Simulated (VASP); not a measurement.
All values below come from PBE GGA, VASP's PBE PAW potentials (set 64) (plane waves; VASP).

A VASP calculation is set up with these files.

INCAR:
```
! general
SYSTEM =Mg2Ge
PREC   =Accurate
ENCUT  =300   ! plane-wave cut-off (eV)
LREAL  =F   ! projection in real space or not
LASPH  =T

! electronic loop
EDIFF  =1E-6
NELM   =100   ! most electronic steps
ALGO   =Normal   ! blocked Davidson
LMAXMIX=4   ! l cut-off of mixed one-centre charges

! smearing
ISMEAR =-1   ! Fermi-Dirac
SIGMA  =0.136   ! width (eV)

! functional
GGA    =PE

! ions
ISIF   =2   ! forces and stress, cell fixed

! output
LWAVE  =F
LCHARG =F
```

### KPOINTS
```
K-points
0
gamma
6 6 6
0 0 0
```

POSCAR:
```
Mg2Ge
4.5289410
  0.0000000000   0.7071068049   0.7071068049
  0.7071068049   0.0000000000   0.7071068049
  0.7071068049   0.7071068049   0.0000000000
Mg Ge
2 1
Direct
  0.7500000000   0.7500000000   0.7500000000
  0.2500000000   0.2500000000   0.2500000000
  0.0000000000   0.0000000000   0.0000000000
```

POTCAR, in this order: Mg Ge_d (PBE.64 set). Program: vasp_std.

The run wrote:

**OUTCAR**
```
 ion  position               nearest neighbor table
   1  0.750  0.750  0.750-   3 2.77   3 2.77   3 2.77   3 2.77   2 3.20   2 3.20   2 3.20   2 3.20
                             2 3.20   2 3.20
   2  0.250  0.250  0.250-   3 2.77   3 2.77   3 2.77   3 2.77   1 3.20   1 3.20   1 3.20   1 3.20
                             1 3.20   1 3.20
   3  0.000  0.000  0.000-   1 2.77   1 2.77   1 2.77   2 2.77   2 2.77   2 2.77   2 2.77   1 2.77
  LATTYP: Found a face centered cubic cell.
 ALAT       =     6.4048900000
 Subroutine PRICEL returns:
 Original cell was already a primitive cell.
 Subroutine GETGRP returns: Found 48 space group operations
The static configuration has the point symmetry O_h .
The dynamic configuration has the point symmetry O_h .
 Subroutine INISYM returns: Found 48 space group operations
 Subroutine IBZKPT returns following result:
 Found     16 irreducible k-points:

 Following reciprocal coordinates:
            Coordinates               Weight
  0.000000  0.000000  0.000000      1.000000
  0.166667  0.000000  0.000000      8.000000
  0.333333  0.000000  0.000000      8.000000
  0.500000  0.000000  0.000000      4.000000
  0.166667  0.166667  0.000000      6.000000
  0.333333  0.166667  0.000000     24.000000
...
```

OSZICAR:
```
       N       E                     dE             d eps       ncg     rms          rms(c)
DAV:   1     0.683266334574E+02    0.68327E+02   -0.69916E+03   426   0.166E+03
DAV:   2    -0.121622396533E+01   -0.69543E+02   -0.67862E+02   426   0.329E+02
DAV:   3    -0.864626859469E+01   -0.74300E+01   -0.73685E+01   526   0.824E+01
DAV:   4    -0.881769949962E+01   -0.17143E+00   -0.17140E+00   466   0.133E+01
DAV:   5    -0.882123180869E+01   -0.35323E-02   -0.35323E-02   519   0.196E+00    0.324E+00
DAV:   6    -0.841879270055E+01    0.40244E+00   -0.56862E-01   516   0.409E+00    0.169E+00
DAV:   7    -0.833869121335E+01    0.80101E-01   -0.27715E-01   516   0.360E+00    0.539E-01
DAV:   8    -0.833945276671E+01   -0.76155E-03   -0.19930E-02   496   0.221E+00    0.122E-01
DAV:   9    -0.833932869031E+01    0.12408E-03   -0.13441E-03   506   0.646E-01    0.286E-02
DAV:  10    -0.833934222743E+01   -0.13537E-04   -0.10238E-04   461   0.922E-02    0.112E-02
DAV:  11    -0.833934662620E+01   -0.43988E-05   -0.15143E-05   456   0.488E-02    0.417E-03
DAV:  12    -0.833934677042E+01   -0.14422E-06   -0.33137E-06   511   0.200E-02
   1 F= -.83393468E+01 E0= -.83302618E+01  d E =-.181699E-01
```

File OUTCAR:
```
------------------------ aborting loop because EDIFF is reached ----------------------------------------
  FORCE on cell =-STRESS in cart. coord.  units (eV):
  Direction    XX          YY          ZZ          XY          YZ          ZX
  --------------------------------------------------------------------------------------
  Total       -0.1478394     -0.1478394     -0.1478394      0.0000000      0.0000000      0.0000000
  in kB       -3.6060012     -3.6060012     -3.6060012      0.0000000      0.0000000      0.0000000
  external PRESSURE =      -3.6060012 kB  Pullay stress =       0.0000000 kB
  volume of cell :       65.69
      direct lattice vectors                 reciprocal lattice vectors
     0.000000000  3.202445000  3.202445000    -0.156130706  0.156130706  0.156130706
     3.202445000  0.000000000  3.202445000     0.156130706 -0.156130706  0.156130706
     3.202445000  3.202445000  0.000000000     0.156130706  0.156130706 -0.156130706
  FREE ENERGIE OF THE ION-ELECTRON SYSTEM (eV)
  ---------------------------------------------------
  free  energy   TOTEN  =        -8.3393467704 eV

  energy  without entropy=       -8.3211768693  energy(sigma->0) =       -8.33026182
```
(Selected blocks of OUTCAR.)

### OUTCAR
```
 val. band max:        3.4642027400   @ k =   0.0000   0.0000   0.0000

 cond. band min:       3.6192061123   @ k =   0.5000   0.5000   0.0000


 Fermi energy:         3.6016277963

 k-point     1 :       0.0000    0.0000    0.0000
  band No.  band energies     occupation
      1     -20.2391      2.00000
      2     -20.2391      2.00000
      3     -20.2391      2.00000
      4     -20.2212      2.00000
      5     -20.2212      2.00000
      6      -6.2399      2.00000
      7       3.4642      1.46625
      8       3.4642      1.46623
      9       3.4642      1.46623
     10       4.4477      0.00397
     11       6.2654      0.00000
     12       6.2654      0.00000
     13       6.2654      0.00000

 k-point     2 :       0.1667    0.0000    0.0000
  band No.  band energies     occupation
      1     -20.2401      2.00000
      2     -20.2397      2.00000
      3     -20.2397      2.00000
      4     -20.2225      2.00000
      5     -20.2225      2.00000
      6      -6.0152      2.00000
      7       1.5507      2.00000
      8       3.2131      1.89137
      9       3.2131      1.89136
     10       5.0386      0.00005
     11       6.6697      0.00000
     12       6.6697      0.00000
     13       7.1733      0.00000

 k-point     3 :       0.3333    0.0000    0.0000
  band No.  band energies     occupation
      1     -20.2398      2.00000
      2     -20.2391      2.00000
      3     -20.2391      2.00000
      4     -20.2222      2.00000
      5     -20.2222      2.00000
      6      -5.4388      2.00000
      7      -0.4446      2.00000
      8       2.8652      1.99114
      9       2.8652      1.99114
     10       4.6132      0.00118
     11       6.4859      0.00000
     12       6.4859      0.00000
     13       8.5354      0.00000

 k-point     4 :       0.5000    0.0000    0.0000
  band No.  band energies     occupation
      1     -20.2395      2.00000
      2     -20.2392      2.00000
      3     -20.2392      2.00000
...
```

At this cut-off the stress carries a Pulay error, which pulls relaxed volumes low.

The structure comes from a computed database's Mg2Ge entry; how it stands against other phases isn't given here. The cell was not relaxed at this level.
